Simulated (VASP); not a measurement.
# CeC (zincblende type (invented)) (R3m) in VASP: notebook, part 2 of 2

VASP 6.6.1. The steps go on from the part before.

## (4) Relaxation of the atoms, PBEsol (strain trig of +0.005)

INCAR

```
SYSTEM = CeC
PREC     = Accurate       ! precision mode
ENCUT    = 520            ! plane-wave cutoff, eV
EDIFF    = 1E-6           ! SCF threshold, eV
ISMEAR   = 0              ! smearing method
SIGMA    = 0.01           ! smearing width, eV
LREAL    = .False.        ! projectors in reciprocal space
LASPH    = .True.         ! aspherical terms in the spheres
NELM     = 100            ! most SCF steps
ALGO     = Normal         ! electronic algorithm
ISIF     = 2              ! what is computed and relaxed
LWAVE    = .False.        ! write WAVECAR
LCHARG   = .False.        ! write CHGCAR
GGA      = PS             ! functional
IBRION   = 2              ! ionic algorithm
NSW      = 50             ! ionic steps
EDIFFG   = -0.002         ! ionic threshold
```

KPOINTS

```
regular mesh
0
Gamma
  10 10 10
  0 0 0
```

POSCAR

```
CeC
1.0
    0.0271125317      2.7248094391      2.7248094391
    2.7248094391      0.0271125317      2.7248094391
    2.7248094391      2.7248094391      0.0271125317
Ce C
1 1
Direct
    0.0000000000      0.0000000000      0.0000000000
    0.7500000000      0.7500000000      0.7500000000
```

Potentials or basis: VASP PAW PBE potentials, release 64 (Ce, C).

Launch:

```console
$ cat potpaw_PBE.64/Ce/POTCAR potpaw_PBE.64/C/POTCAR > POTCAR
$ mpirun -np 1 vasp_std > vasp.out
```

OUTCAR:

```text
SYSTEM = CeC
   PREC = Accurate
   ENCUT = 520
   EDIFF = 1E-6
   ISMEAR = 0
   LREAL = .False.
   LASPH = .True.
   NELM = 100
   ISIF = 2
   GGA = PS
   IBRION = 2
   NSW = 50
   EDIFFG = -0.002

 ion  position               nearest neighbor table
   1  0.000  0.000  0.000-   2 2.34   2 2.34   2 2.34   2 2.37
   2  0.750  0.750  0.750-   1 2.34   1 2.34   1 2.34   1 2.37

  LATTYP: Found a trigonal (rhomboedric) cell.
 ALAT       =     3.8535578429
 COS(alpha) =     0.5099250056

  Lattice vectors:

 A1 = (   0.0271125317,   2.7248094391,   2.7248094391)
 A2 = (   2.7248094391,   0.0271125317,   2.7248094391)
 A3 = (   2.7248094391,   2.7248094391,   0.0271125317)

Analysis of symmetry for initial positions (statically):
[... 266 lines left out ...]
      1     -27.8392      2.00000
      2     -10.1334      2.00000
      3     -10.1109      2.00000
      4     -10.1109      2.00000
      5      -2.6995      2.00000
      6       3.8461      2.00000
      7       3.9311      2.00000
      8       3.9311      2.00000
      9       6.0744      0.00000
     10       6.8751      0.00000
     11       6.9030      0.00000
     12       6.9030      0.00000
[... 331 lines left out ...]
 k-point    24 :       0.4000    0.3000   -0.0000
  band No.  band energies     occupation
      1     -27.6893      2.00000
      2     -11.2833      2.00000
      3     -10.5222      2.00000
      4     -10.4959      2.00000
      5      -1.3672      2.00000
      6       3.2386      2.00000
      7       5.4395      2.00000
      8       5.4701      2.00000
      9       6.6824      0.00000
     10       6.8127      0.00000
     11       6.8390      0.00000
     12       6.9121      0.00000

 [... further k-points ...]

------------------------ aborting loop because EDIFF is reached ----------------------------------------

  FORCE on cell =-STRESS in cart. coord.  units (eV):
  Direction    XX          YY          ZZ          XY          YZ          ZX
  --------------------------------------------------------------------------------------
  -------------------------------------------------------------------------------------
  Total       -0.0110206     -0.0110206     -0.0110206     -0.0696562     -0.0696562     -0.0696562
  in kB       -0.4430042     -0.4430042     -0.4430042     -2.8000283     -2.8000283     -2.8000283
  external PRESSURE =      -0.4430042 kB  Pullay stress =       0.0000000 kB
[... 17 lines left out ...]
  FREE ENERGIE OF THE ION-ELECTRON SYSTEM (eV)
  ---------------------------------------------------
  free  energy   TOTEN  =       -15.8473976781 eV

  energy  without entropy=      -15.8473976781  energy(sigma->0) =      -15.84739768

 reached required accuracy - stopping structural energy minimisation
```

OSZICAR:

```text
N       E                     dE             d eps       ncg     rms          rms(c)
DAV:   1     0.136761706145E+03    0.13676E+03   -0.68694E+03  2784   0.162E+03
DAV:   2    -0.411581793097E+01   -0.14088E+03   -0.13548E+03  4072   0.243E+02
DAV:   3    -0.196935604655E+02   -0.15578E+02   -0.15369E+02  3636   0.105E+02
DAV:   4    -0.202434428565E+02   -0.54988E+00   -0.54456E+00  4376   0.185E+01
[... 24 lines left out ...]
DAV:   2    -0.158474112451E+02   -0.26936E-03   -0.29986E-03  5336   0.671E-01    0.571E-02
DAV:   3    -0.158474095585E+02    0.16866E-05   -0.12689E-04  4060   0.782E-02    0.457E-02
DAV:   4    -0.158474013386E+02    0.82198E-05   -0.63411E-05  4680   0.672E-02    0.249E-02
DAV:   5    -0.158473979926E+02    0.33460E-05   -0.51812E-05  4588   0.586E-02    0.105E-02
DAV:   6    -0.158473976781E+02    0.31451E-06   -0.38780E-06  4052   0.176E-02
   3 F= -.15847398E+02 E0= -.15847398E+02  d E =-.554287E-03
```

Run time: 87 s. Hardware: 1 thread of Intel Xeon Platinum 8559C (Emerald Rapids), shared host; peak memory 0.23 GiB.

What came out:

- Free energy: -15.8474 eV
- Energy gained by relaxing: 0.3 meV/atom
- Ionic steps: 3
- Pressure after relaxing: 0.0 GPa
- Band gap on the k mesh: 0.08 eV (least direct gap 0.77 eV)

Step by step:
| step | energy change (eV) | largest force (eV/Å) | pressure (GPa) |
| --- | --- | --- | --- |
| 1 | 0.0000 | 0.0788 | 0.04 |
| 2 | -0.0004 | 0.0362 | -0.04 |
| 3 | -0.0006 | 0.0004 | -0.04 |

Final structure:
```xyz
2
Lattice="0.0271 2.7248 2.7248 2.7248 0.0271 2.7248 2.7248 2.7248 0.0271" Properties=species:S:1:pos:R:3 pbc="T T T"
Ce    5.4727    5.4727    5.4727
C     4.1116    4.1116    4.1116
```

Levels at points of the mesh, in eV from the valence-band top:
```
           k point  band 5  band 6  band 7  band 8  band 9  band 10  band 11  band 12
(0.00, 0.00, 0.00)   -8.70   -2.15   -2.07   -2.07    0.08     0.88     0.90     0.90
(0.50, 0.00, 0.00)   -7.69   -1.47   -1.43   -0.37    0.55     0.82     0.84     0.85
(0.50, 0.50, 0.00)   -7.26   -3.01   -0.01    0.00    0.77     0.77     0.84     0.93
(0.50, 0.50, 0.50)   -7.64   -1.43   -1.43   -0.48    0.53     0.80     0.86     0.86
```

Caveat: the cell differs from its parent crystal (strain trig of +0.005); the PAW data sets were made with another functional, which shifts forces and pressure a little; spin-orbit coupling is left out, which moves the levels of the heavy elements; semilocal functionals describe open f shells poorly, which spoils levels, moments and volumes.

## (5) Summary

| task | cell | gap on the mesh (eV) | pressure (GPa) |
| --- | --- | --- | --- |
| single point | a = 3.854 Å, angles 59.3°, 2 atoms, strain trig of +0.005, then relaxed in part | 0.08 | 0.0 |
| single point | a = 3.815 Å, angles 60.7°, 2 atoms, strain trig of -0.005, then relaxed in part | 0.07 | 0.0 |
| relaxation of the atoms | atoms relaxed from a = 3.854 Å, angles 59.3°, 2 atoms, strain trig of +0.005 | 0.08 | 0.0 |

Alike in all rows: level PBEsol; potentials or basis VASP PAW PBE potentials, release 64 (Ce, C); no spin polarisation; k mesh 10 × 10 × 10; cutoff (eV) 520; smearing gaussian 0.01 eV.

Caveats: the PAW data sets were made with another functional, which shifts forces and pressure a little; spin-orbit coupling is left out, which moves the levels of the heavy elements; semilocal functionals describe open f shells poorly, which spoils levels, moments and volumes.

Total energies depend on the potentials used, so only differences within one code and one set of settings carry meaning.
